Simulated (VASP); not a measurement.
# KLiI2 (alpha-NaFeO2 type (invented)) (C2/m) in VASP: relaxation of the atoms with PBE

Aim: the relaxation of the atoms of KLiI2 (alpha-NaFeO2 type (invented)) with PBE.

Program: VASP 6.6.1. These are calculated values, not measurements. Logs are shortened: lines on timing, memory, paths and dates and some standing lists are left out, and cuts for length are marked.

**1. The cell of the first run**

Symmetry: C2/m, No. 12, monoclinic system. The conventional cell has a = 7.967 Å, b = 4.577 Å, c = 8.288 Å, α = 90.00°, β = 108.69°, γ = 90.00°. Within 4.1 Å of Li (site symmetry 2/m) lie 6 I at 3.11 to 3.12 Å. K (site symmetry 2/m) has 6 I at 3.50 to 3.51 Å and 6 K at 4.58 to 4.59 Å and 6 Li at 4.73 to 4.74 Å within 4.8 Å. Within 4.3 Å of I (site symmetry m) lie 3 Li at 3.11 to 3.12 Å and 3 K at 3.50 to 3.51 Å and 3 I at 4.21 Å.

**2. Relaxation of the atoms, PBE (strain xx of -0.005)**

Input file INCAR:

```
PREC     = Accurate       # precision mode
ENCUT    = 520            # plane-wave cutoff, eV
EDIFF    = 1E-7           # SCF threshold, eV
ISMEAR   = 0              # smearing method
SIGMA    = 0.01           # smearing width, eV
LREAL    = False          # projectors in reciprocal space
LASPH    = True           # aspherical terms in the spheres
NELM     = 100            # most SCF steps
ALGO     = Normal         # electronic algorithm
ISIF     = 2              # what is computed and relaxed
LWAVE    = False          # write WAVECAR
LCHARG   = False          # write CHGCAR
GGA      = PE             # functional
IBRION   = 2              # ionic algorithm
NSW      = 50             # ionic steps
EDIFFG   = -0.002         # ionic threshold
KPAR     = 4
```

Input file KPOINTS:

```
regular mesh
0
Gamma
  6 6 6
```

Input file POSCAR:

```
KLiI2
1.0
    2.2883747323      1.3278329324      7.8507068999
   -2.2883747323      1.3278329324      7.8507068999
    0.0000000000     -2.6556658647      7.8507068999
Li K I
1 1 2
Direct
    1.0000000000      0.0000000000      0.0000000000
    0.5000000000      0.5000000000      0.5000000000
    0.2639019645      0.2639019645      0.2639019645
    0.7360980355      0.7360980355      0.7360980355
```

Potentials or basis: VASP PAW PBE potentials, release 64 (Li_sv, K_sv, I).

On the command line:

```bash
$ cat potpaw_PBE.64/Li_sv/POTCAR potpaw_PBE.64/K_sv/POTCAR potpaw_PBE.64/I/POTCAR > POTCAR
$ mpirun -np 4 vasp_std > vasp.out
```

OUTCAR:

```text
PREC = Accurate
   ENCUT = 520
   EDIFF = 1E-7
   ISMEAR = 0
   LREAL = False
   LASPH = True
   NELM = 100
   ISIF = 2
   GGA = PE
   IBRION = 2
   NSW = 50
   EDIFFG = -0.002

 ion  position               nearest neighbor table
   1  0.000  0.000  0.000-
   2  0.500  0.500  0.500-   3 3.50   3 3.50   4 3.50   4 3.50   3 3.51   4 3.51
   3  0.264  0.264  0.264-   2 3.50   2 3.50   2 3.51
   4  0.736  0.736  0.736-   2 3.50   2 3.50   2 3.51

  LATTYP: Found a base centered monoclinic cell.
 ALAT       =     7.9669975942
 B/A-ratio  =     0.5744635178
 C/A-ratio  =     1.0402552891
 COS(beta)  =    -0.3204341634

  Lattice vectors:

 A1 = (   2.2883747323,   3.9834987971,   0.0000000000)
 A2 = (  -2.2883747323,   3.9834987971,   0.0000000000)
 A3 = (   0.0000000000,  -2.6556658647,   7.8507068999)

Analysis of symmetry for initial positions (statically):
=====================================================================
 Subroutine PRICEL returns:
 Original cell was already a primitive cell.

 Routine SETGRP: Setting up the symmetry group for a
 base centered monoclinic supercell.

 Subroutine GETGRP returns: Found  4 space group operations
 (whereof  4 operations were pure point group operations)
 out of a pool of  4 trial point group operations.

The static configuration has the point symmetry C_2h.

Analysis of symmetry for dynamics (positions and initial velocities):
=====================================================================
 Subroutine PRICEL returns:
 Original cell was already a primitive cell.

 Routine SETGRP: Setting up the symmetry group for a
 base centered monoclinic supercell.

 Subroutine GETGRP returns: Found  4 space group operations
 (whereof  4 operations were pure point group operations)
 out of a pool of  4 trial point group operations.

The dynamic configuration has the point symmetry C_2h.

 Subroutine INISYM returns: Found  4 space group operations
 (whereof  4 operations are pure point group operations),
 and found     1 'primitive' translations

----------------------------------------------------------------------------------------

                                     Primitive cell

  volume of cell :     143.1300

  direct lattice vectors                    reciprocal lattice vectors
     2.288374732  1.327832932  7.850706900     0.218495683  0.125517799  0.042459022
    -2.288374732  1.327832932  7.850706900    -0.218495683  0.125517799  0.042459022
     0.000000000 -2.655665865  7.850706900     0.000000000 -0.251035597  0.042459022

  length of vectors
     8.284527629  8.284527629  8.287711386     0.255534439  0.255534439  0.254600942
[... 99 lines left out ...]
   EFERMI =   0.00;   METHOD = LEGACY
   ISMEAR =     0;   SIGMA  =   0.01  broadening in eV -4-tet -1-fermi 0-gaus
   EFERMI_NEDOS =   21; number of points for ismear=-14 and -15
   IALGO  =     38    algorithm
   IMIX   =      4    mixing-type and parameters
     AMIX     =   0.40;   BMIX     =  1.00
     AMIX_MAG =   1.60;   BMIX_MAG =  1.00
  volume/ion in A,a.u.               =      35.78       241.47
  Fermi-wavevector in a.u.,A,eV,Ry     =   0.927162  1.752083 11.695974  0.859630
  Thomas-Fermi vector in A             =   2.053202
   LORBIT       =      0    0 simple, 1 ext, 2 COOP (PROOUT), +10 PAW based schemes
   GGA     = PE    functional components
   LHFCALC =     F    Hartree Fock is set to
   AEXX    =    0.0000 exact exchange contribution
   IVDW    =     0    specifies the selected vdW correction
   LEPSILON=     F    determine dielectric tensor
   LRPA    =     F    only Hartree local field effects (RPA)
 conjugate gradient relaxation of ions
 non-spin polarized calculation
 Gauss-broadening in eV      SIGMA  =   0.01
  energy-cutoff  :      520.00
  volume of cell :      143.13
 maximum number of plane-waves:      3887
 NGX is ok and might be reduce to    64
   NGX = 31   NGY = 31   NGZ = 31

--------------------------------------- Ionic step        1  -------------------------------------------

 number of electron      26.0000000 magnetization

 Free energy of the ion-electron system (eV)
  ---------------------------------------------------
  ext. energy  EPLUGINS =         0.00000000
  ---------------------------------------------------
  free energy    TOTEN  =       -11.24542430 eV

  energy without entropy =      -11.24542430  energy(sigma->0) =      -11.24542430

------------------------ aborting loop because EDIFF is reached ----------------------------------------

  FORCE on cell =-STRESS in cart. coord.  units (eV):
  Direction    XX          YY          ZZ          XY          YZ          ZX
  --------------------------------------------------------------------------------------
  -------------------------------------------------------------------------------------
  Total        0.1054156      0.0396246      0.0561588      0.0000000      0.0046767      0.0000000
  in kB        1.1800079      0.4435520      0.6286336      0.0000000      0.0523503      0.0000000
  external PRESSURE =       0.7507311 kB  Pullay stress =       0.0000000 kB
[... 215 lines left out ...]
--------------------------------------- Ionic step        7  -------------------------------------------

 number of electron      26.0000000 magnetization

 Free energy of the ion-electron system (eV)
  ---------------------------------------------------
  ext. energy  EPLUGINS =         0.00000000
  ---------------------------------------------------
  free energy    TOTEN  =       -11.24548503 eV

  energy without entropy =      -11.24548503  energy(sigma->0) =      -11.24548503

 E-fermi :   0.7509     XC(G=0):  -7.5714

 val. band max:        0.6087235417   @ k =   0.0000   0.0000   0.0000
 cond. band min:       4.4089707152   @ k =   0.0000   0.0000   0.0000
 fundamental gap:      3.8002471735
 Fermi energy:         0.7508780879

 k-point     1 :       0.0000    0.0000    0.0000
  band No.  band energies     occupation
      1     -44.7342      2.00000
      2     -28.2081      2.00000
      3     -11.7831      2.00000
      4     -11.6974      2.00000
      5     -11.6970      2.00000
      6     -10.3893      2.00000
[... 457 lines left out ...]
      4     -11.7163      2.00000
      5     -11.7112      2.00000
      6     -10.1399      2.00000
[... 9 lines left out ...]
     16       6.4704      0.00000
     17       7.5492      0.00000

 [... further k-points ...]

------------------------ aborting loop because EDIFF is reached ----------------------------------------

  FORCE on cell =-STRESS in cart. coord.  units (eV):
  Direction    XX          YY          ZZ          XY          YZ          ZX
  --------------------------------------------------------------------------------------
  -------------------------------------------------------------------------------------
  Total        0.0897265      0.0519458      0.0559407      0.0000000     -0.0017666      0.0000000
  in kB        1.0043865      0.5814741      0.6261924      0.0000000     -0.0197755      0.0000000
  external PRESSURE =       0.7373510 kB  Pullay stress =       0.0000000 kB
[... 19 lines left out ...]
  FREE ENERGIE OF THE ION-ELECTRON SYSTEM (eV)
  ---------------------------------------------------
  free  energy   TOTEN  =       -11.2454850252 eV

  energy  without entropy=      -11.2454850252  energy(sigma->0) =      -11.24548503

 reached required accuracy - stopping structural energy minimisation
```

OSZICAR:

```text
N       E                     dE             d eps       ncg     rms          rms(c)
DAV:   1     0.161312447040E+03    0.16131E+03   -0.10267E+04  2312   0.131E+03
DAV:   2     0.840069369750E+00   -0.16047E+03   -0.15751E+03  3055   0.278E+02
DAV:   3    -0.110123633052E+02   -0.11852E+02   -0.11840E+02  4136   0.674E+01
[... 42 lines left out ...]
       N       E                     dE             d eps       ncg     rms          rms(c)
DAV:   1    -0.112454647669E+02    0.11283E-04   -0.62265E-03  2367   0.320E-01    0.236E-02
DAV:   2    -0.112454854911E+02   -0.20724E-04   -0.22149E-04  2703   0.731E-02    0.864E-03
DAV:   3    -0.112454851825E+02    0.30866E-06   -0.39433E-06  3835   0.104E-02    0.684E-03
DAV:   4    -0.112454849761E+02    0.20631E-06   -0.13233E-06  3176   0.559E-03    0.272E-03
DAV:   5    -0.112454850252E+02   -0.49058E-07   -0.23031E-07  2792   0.233E-03
   7 F= -.11245485E+02 E0= -.11245485E+02  d E =-.139435E-04
```

It took 3.8 min on 4 MPI ranks of Intel Xeon 6975P-C (Granite Rapids), shared host; peak memory 0.76 GiB.

Results:

| Quantity | Value |
| --- | --- |
| Free energy | -11.2455 eV |
| Energy gained by relaxing | 0.0 meV/atom |
| Ionic steps | 7 |
| Band gap on the k mesh | 3.80 eV |

Final structure:
```
CELL_PARAMETERS angstrom
2.28837 1.32783 7.85071
-2.28837 1.32783 7.85071
0.00000 -2.65567 7.85071
ATOMIC_POSITIONS crystal
Li 0.00000 0.00000 0.00000
K 0.50000 0.50000 0.50000
I 0.26470 0.26470 0.26266
I 0.73530 0.73530 0.73734
```

Caveat: the cell differs from its parent crystal (strain xx of -0.005); the cutoff is under 1.25 times the usual one of these potentials, so pressure, stress and relaxed cells hold a basis-set (Pulay) error; spin-orbit coupling is left out, which moves the levels of the heavy elements. A k mesh can miss the band edges.
